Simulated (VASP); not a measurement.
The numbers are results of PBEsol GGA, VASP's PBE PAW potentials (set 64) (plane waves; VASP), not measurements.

VASP ran on this input.

File KPOINTS_OPT:
```
k-points along high-symmetry lines
16
Line-mode
Reciprocal
  0.000000   0.000000   0.000000 ! GAMMA
  0.500000   0.000000   0.500000 ! X

  0.500000   0.000000   0.500000 ! X
  0.625000   0.250000   0.625000 ! U

  0.375000   0.375000   0.750000 ! K
  0.000000   0.000000   0.000000 ! GAMMA

  0.000000   0.000000   0.000000 ! GAMMA
  0.500000   0.500000   0.500000 ! L

  0.500000   0.500000   0.500000 ! L
  0.500000   0.250000   0.750000 ! W

  0.500000   0.250000   0.750000 ! W
  0.500000   0.000000   0.500000 ! X
```

File KPOINTS:
```
Automatic mesh
0
Gamma
9 9 9
0 0 0
```

File POSCAR:
```
PbS
1
    0.0000000000     2.9791879883     2.9791879883
    2.9791879883     0.0000000000     2.9791879883
    2.9791879883     2.9791879883     0.0000000000
Pb S
1 1
Direct
  0.0000000000   0.0000000000   0.0000000000
  0.5000000000   0.5000000000   0.5000000000
```

### INCAR
```
ALGO = Normal
EDIFF = 1E-7
ENCUT = 400
GGA = PS
ISIF = 2
ISMEAR = 0
LASPH = T
LCHARG = F
LMAXMIX = 4
LORBIT = 11
LREAL = F
LWAVE = T
NELM = 100
PREC = Accurate
SIGMA = 0.05
SYSTEM = PbS
```

POTCAR, in this order: Pb_d S (PBE.64 set). Program: vasp_std.

Output

File OSZICAR:
```
       N       E                     dE             d eps       ncg     rms          rms(c)
DAV:   1     0.149288479847E+03    0.14929E+03   -0.85029E+03   980   0.122E+03
DAV:   2     0.263581363156E+01   -0.14665E+03   -0.14368E+03  1040   0.329E+02
DAV:   3    -0.953988257550E+01   -0.12176E+02   -0.11955E+02  1298   0.994E+01
DAV:   4    -0.985147739342E+01   -0.31159E+00   -0.31147E+00  1052   0.190E+01
DAV:   5    -0.986456034591E+01   -0.13083E-01   -0.13083E-01  1350   0.342E+00    0.425E+00
DAV:   6    -0.945315541795E+01    0.41140E+00   -0.12834E+00  1478   0.920E+00    0.289E+00
DAV:   7    -0.945050972533E+01    0.26457E-02   -0.11845E-01  1040   0.201E+00    0.159E+00
DAV:   8    -0.945039614884E+01    0.11358E-03   -0.11935E-02  1118   0.132E+00    0.186E-01
DAV:   9    -0.945011703707E+01    0.27911E-03   -0.23592E-03  1458   0.445E-01    0.792E-02
DAV:  10    -0.945019540302E+01   -0.78366E-04   -0.19620E-04  1040   0.974E-02    0.372E-02
DAV:  11    -0.945019471888E+01    0.68414E-06   -0.22134E-05  1288   0.584E-02    0.827E-03
DAV:  12    -0.945019495778E+01   -0.23890E-06   -0.10696E-06  1202   0.137E-02    0.458E-03
DAV:  13    -0.945019486830E+01    0.89477E-07   -0.28272E-07   958   0.282E-03
   1 F= -.94501949E+01 E0= -.94501949E+01  d E =-.881410E-13
       N       E                     dE             ncg
       N       E                     dE             ncg
       N       E                     dE             ncg
```

OUTCAR:
```
------------------------ aborting loop because EDIFF is reached ----------------------------------------
  FORCE on cell =-STRESS in cart. coord.  units (eV):
  Direction    XX          YY          ZZ          XY          YZ          ZX
  --------------------------------------------------------------------------------------
  Total       -0.5389978     -0.5389978     -0.5389978      0.0000000      0.0000000      0.0000000
  in kB      -16.3295351    -16.3295351    -16.3295351      0.0000000      0.0000000      0.0000000
  external PRESSURE =     -16.3295351 kB  Pullay stress =       0.0000000 kB
  volume of cell :       52.88
      direct lattice vectors                 reciprocal lattice vectors
     0.000000000  2.979187988  2.979187988    -0.167830967  0.167830967  0.167830967
     2.979187988  0.000000000  2.979187988     0.167830967 -0.167830967  0.167830967
     2.979187988  2.979187988  0.000000000     0.167830967  0.167830967 -0.167830967
  FREE ENERGIE OF THE ION-ELECTRON SYSTEM (eV)
  ---------------------------------------------------
  free  energy   TOTEN  =        -9.4501948683 eV

  energy  without entropy=       -9.4501948683  energy(sigma->0) =       -9.45019487

 total charge

# of ion       s       p       d       tot
------------------------------------------
    1        1.474   0.505   9.842  11.822
    2        1.346   2.304   0.000   3.650
--------------------------------------------------
tot          2.820   2.810   9.842  15.472
```
(Selected blocks of OUTCAR.)

The compound is PbS in the rock salt structure. This cell is one point of a volume scan, at 1.03 of the reference volume.
